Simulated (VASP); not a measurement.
# SiGeO4 (P4_2/mmc) in VASP: a series of runs, part 2 of 2

VASP 6.6.1.

## Step 3: Single point, PBE

The input, INCAR:

```
ALGO     = Fast           # electronic algorithm
EDIFF    = 1E-6           # SCF threshold, eV
ENCUT    = 520            # plane-wave cutoff, eV
GGA      = PE             # functional
ISIF     = 2              # what is computed and relaxed
ISMEAR   = 0              # smearing method
LASPH    = True           # aspherical terms in the spheres
LCHARG   = False          # write CHGCAR
LREAL    = False          # projectors in reciprocal space
LWAVE    = False          # write WAVECAR
NBANDS   = 54             # bands
NELM     = 100            # most SCF steps
PREC     = Accurate       # precision mode
SIGMA    = 0.02           # smearing width, eV
```

The input, KPOINTS:

```
k-points
0
Gamma
  6 6 4
```

The input, POSCAR:

```
SiGeO4
1.0
    5.3076207029      0.0000000000      0.0000000000
    0.0000000000      5.3076207029      0.0000000000
    0.0000000000      0.0000000000      8.3421819089
Si Ge O
2 2 8
Direct
    0.5000000000      0.0000000000      0.0000000000
    0.0000000000      0.5000000000      0.5000000000
    0.0000000000      0.0000000000      0.2500000000
    0.0000000000      0.0000000000      0.7500000000
    0.2830607713      0.0000000000      0.1445146027
    0.7169392287      0.0000000000      0.1445146027
    0.2830607713      0.0000000000      0.8554853973
    0.7169392287      0.0000000000      0.8554853973
    0.0000000000      0.2830607713      0.3554853973
    0.0000000000      0.7169392287      0.3554853973
    0.0000000000      0.2830607713      0.6445146027
    0.0000000000      0.7169392287      0.6445146027
```

Potentials or basis: VASP PAW PBE potentials, release 64 (Si, Ge_d, O).

Started as:

```bash
> cat potpaw_PBE.64/Si/POTCAR potpaw_PBE.64/Ge_d/POTCAR potpaw_PBE.64/O/POTCAR > POTCAR
> mpirun -np 1 vasp_std > vasp.out
```

OUTCAR:

```text
EDIFF = 1E-6
   ENCUT = 520
   GGA = PE
   ISIF = 2
   ISMEAR = 0
   LASPH = True
   LREAL = False
   NELM = 100
   PREC = Accurate

 ion  position               nearest neighbor table
   1  0.500  0.000  0.000-   5 1.67   6 1.67   7 1.67   8 1.67
   2  0.000  0.500  0.500-   9 1.67  10 1.67  11 1.67  12 1.67
   3  0.000  0.000  0.250-   5 1.74   6 1.74   9 1.74  10 1.74
   4  0.000  0.000  0.750-   7 1.74   8 1.74  11 1.74  12 1.74
   5  0.283  0.000  0.145-   1 1.67   3 1.74
   6  0.717  0.000  0.145-   1 1.67   3 1.74
   7  0.283  0.000  0.855-   1 1.67   4 1.74
   8  0.717  0.000  0.855-   1 1.67   4 1.74
   9  0.000  0.283  0.355-   2 1.67   3 1.74
  10  0.000  0.717  0.355-   2 1.67   3 1.74
  11  0.000  0.283  0.645-   2 1.67   4 1.74
  12  0.000  0.717  0.645-   2 1.67   4 1.74

  LATTYP: Found a simple tetragonal cell.
 ALAT       =     5.3076207029
 C/A-ratio  =     1.5717366360

  Lattice vectors:

 A1 = (   5.3076207029,   0.0000000000,   0.0000000000)
 A2 = (   0.0000000000,   5.3076207029,   0.0000000000)
 A3 = (   0.0000000000,   0.0000000000,   8.3421819089)

Analysis of symmetry for initial positions (statically):
=====================================================================
 Subroutine PRICEL returns:
 Original cell was already a primitive cell.

 Routine SETGRP: Setting up the symmetry group for a
 simple tetragonal supercell.

 Subroutine GETGRP returns: Found 16 space group operations
 (whereof  8 operations were pure point group operations)
 out of a pool of 16 trial point group operations.

The static configuration has the point symmetry D_2h.
 The point group associated with its full space group is D_4h.

Analysis of symmetry for dynamics (positions and initial velocities):
=====================================================================
[... 155 lines left out ...]
   LORBIT       =      0    0 simple, 1 ext, 2 COOP (PROOUT), +10 PAW based schemes
   GGA     = PE    functional components
   LHFCALC =     F    Hartree Fock is set to
   AEXX    =    0.0000 exact exchange contribution
   IVDW    =     0    specifies the selected vdW correction
   LEPSILON=     F    determine dielectric tensor
   LRPA    =     F    only Hartree local field effects (RPA)
 non-spin polarized calculation
 RMM-DIIS sequential band-by-band and
 Gauss-broadening in eV      SIGMA  =   0.02
  energy-cutoff  :      520.00
  volume of cell :      235.01
 maximum number of plane-waves:      6356
 NGX is ok and might be reduce to    40
   NGX = 19   NGY = 19   NGZ = 31

 number of electron      83.9999990 magnetization

 Free energy of the ion-electron system (eV)
  ---------------------------------------------------
  ext. energy  EPLUGINS =         0.00000000
  ---------------------------------------------------
  free energy    TOTEN  =       -79.35378333 eV

  energy without entropy =      -79.35378333  energy(sigma->0) =      -79.35378333

 E-fermi :  -0.2516     XC(G=0):  -7.2027

 val. band max:       -0.4219791488   @ k =   0.5000   0.0000   0.0000
 cond. band min:       1.2939553451   @ k =   0.0000   0.0000   0.0000
 fundamental gap:      1.7159344939
 Fermi energy:        -0.2515915833

 k-point     1 :       0.0000    0.0000    0.0000
  band No.  band energies     occupation
      1     -24.8535      2.00000
      2     -24.8418      2.00000
      3     -24.7635      2.00000
      4     -24.7635      2.00000
      5     -24.7544      2.00000
      6     -24.7544      2.00000
[... 1357 lines left out ...]
     53       8.7110      0.00000
     54       8.9493      0.00000

 [... further k-points ...]
[... 5 lines left out ...]
  --------------------------------------------------------------------------------------
  -------------------------------------------------------------------------------------
  Total       -0.3005207     -0.3005207     -0.1060973      0.0000000      0.0000000      0.0000000
  in kB       -2.0488285     -2.0488285     -0.7233282      0.0000000      0.0000000      0.0000000
  external PRESSURE =      -1.6069951 kB  Pullay stress =       0.0000000 kB

 VOLUME and BASIS-vectors are now :
 -----------------------------------------------------------------------------
  energy-cutoff  :      520.00
  volume of cell :      235.01
      direct lattice vectors                 reciprocal lattice vectors
     5.307620703  0.000000000  0.000000000     0.188408339  0.000000000  0.000000000
     0.000000000  5.307620703  0.000000000     0.000000000  0.188408339  0.000000000
     0.000000000  0.000000000  8.342181909     0.000000000  0.000000000  0.119872716

 POSITION                                       TOTAL-FORCE (eV/Angst)
 -----------------------------------------------------------------------------------
      2.65381      0.00000      0.00000         0.000000     -0.000000      0.000000
      0.00000      2.65381      4.17109         0.000000     -0.000000      0.000000
      0.00000      0.00000      2.08555         0.000000     -0.000000      0.000000
      0.00000      0.00000      6.25664         0.000000     -0.000000      0.000000
      1.50238      0.00000      1.20557        -0.072578     -0.000000      0.039641
      3.80524      0.00000      1.20557         0.072578     -0.000000      0.039641
      1.50238      0.00000      7.13661        -0.072578     -0.000000     -0.039641
      3.80524      0.00000      7.13661         0.072578     -0.000000     -0.039641
      0.00000      1.50238      2.96552        -0.000000     -0.072578     -0.039641
      0.00000      3.80524      2.96552         0.000000      0.072578     -0.039641
      0.00000      1.50238      5.37666        -0.000000     -0.072578      0.039641
      0.00000      3.80524      5.37666         0.000000      0.072578      0.039641
 -----------------------------------------------------------------------------------
    total drift:                               -0.000000     -0.000000      0.000000

  FREE ENERGIE OF THE ION-ELECTRON SYSTEM (eV)
  ---------------------------------------------------
  free  energy   TOTEN  =       -79.3537833262 eV

  energy  without entropy=      -79.3537833262  energy(sigma->0) =      -79.35378333
```

OSZICAR:

```text
N       E                     dE             d eps       ncg     rms          rms(c)
DAV:   1     0.103470583193E+04    0.10347E+04   -0.39670E+04  4640   0.246E+03
DAV:   2     0.106987322606E+03   -0.92772E+03   -0.86962E+03  3904   0.859E+02
DAV:   3    -0.811118819268E+02   -0.18810E+03   -0.18557E+03  3540   0.220E+02
DAV:   4    -0.949571313318E+02   -0.13845E+02   -0.13743E+02  4024   0.767E+01
DAV:   5    -0.954189462747E+02   -0.46181E+00   -0.46100E+00  3870   0.125E+01    0.259E+01
RMM:   6    -0.793612961896E+02    0.16058E+02   -0.49979E+01  4374   0.284E+01    0.918E+00
RMM:   7    -0.794255895630E+02   -0.64293E-01   -0.60363E+00  4817   0.103E+01    0.498E+00
RMM:   8    -0.793225547437E+02    0.10303E+00   -0.82539E-01  4578   0.493E+00    0.878E-01
RMM:   9    -0.793444530319E+02   -0.21898E-01   -0.30543E-01  5299   0.231E+00    0.582E-01
RMM:  10    -0.793572240557E+02   -0.12771E-01   -0.79006E-02  4662   0.121E+00    0.457E-01
RMM:  11    -0.793535444891E+02    0.36796E-02   -0.12505E-02  4635   0.612E-01    0.996E-02
RMM:  12    -0.793537635643E+02   -0.21908E-03   -0.51795E-03  4551   0.368E-01    0.589E-02
RMM:  13    -0.793537810128E+02   -0.17448E-04   -0.79286E-04  5233   0.135E-01    0.243E-02
RMM:  14    -0.793537803842E+02    0.62858E-06   -0.14690E-04  4972   0.547E-02    0.101E-02
RMM:  15    -0.793537831624E+02   -0.27782E-05   -0.28991E-05  4924   0.223E-02    0.765E-03
RMM:  16    -0.793537833262E+02   -0.16384E-06   -0.42962E-06  3568   0.107E-02
   1 F= -.79353783E+02 E0= -.79353783E+02  d E =-.477391E-35
```

Wall time 5.7 min (1 thread of Intel Xeon Platinum 8559C (Emerald Rapids), shared host); peak memory 0.49 GiB.

What came out:

- Free energy: -79.3538 eV
- Pressure: -0.2 GPa
- Largest force: 0.083 eV/Å
- Band gap on the k mesh: 1.72 eV, indirect (least direct gap 1.74 eV)

Forces in eV/Å, atoms in the order of the input:
```
Si   0.000  0.000  0.000
Si   0.000  0.000  0.000
Ge   0.000  0.000  0.000
Ge   0.000  0.000  0.000
O   -0.073  0.000  0.040
O    0.073  0.000  0.040
O   -0.073  0.000 -0.040
O    0.073  0.000 -0.040
O    0.000 -0.073 -0.040
O    0.000  0.073 -0.040
O    0.000 -0.073  0.040
O    0.000  0.073  0.040
```

Stress tensor (GPa, compression positive):
```
-0.20  0.00  0.00
 0.00 -0.20  0.00
 0.00  0.00 -0.07
```

Levels at points of the mesh, in eV from the valence-band top:
| k point | band 40 | band 41 | band 42 | band 43 | band 44 | band 45 |
| --- | --- | --- | --- | --- | --- | --- |
| (0.00, 0.00, 0.00) | -0.90 | -0.03 | -0.03 | 1.72 | 4.10 | 4.79 |
| (0.50, 0.00, 0.00) | -1.09 | -0.74 | 0.00 | 3.16 | 3.49 | 4.50 |
| (0.50, 0.50, 0.00) | -0.98 | -0.98 | -0.45 | 4.42 | 4.44 | 4.44 |
| (0.00, 0.00, 0.50) | -1.09 | -0.05 | -0.05 | 2.66 | 2.66 | 4.98 |
| (0.50, 0.00, 0.50) | -1.09 | -0.79 | -0.02 | 3.38 | 3.73 | 4.40 |
| (0.50, 0.50, 0.50) | -1.24 | -0.71 | -0.71 | 4.50 | 4.50 | 4.65 |
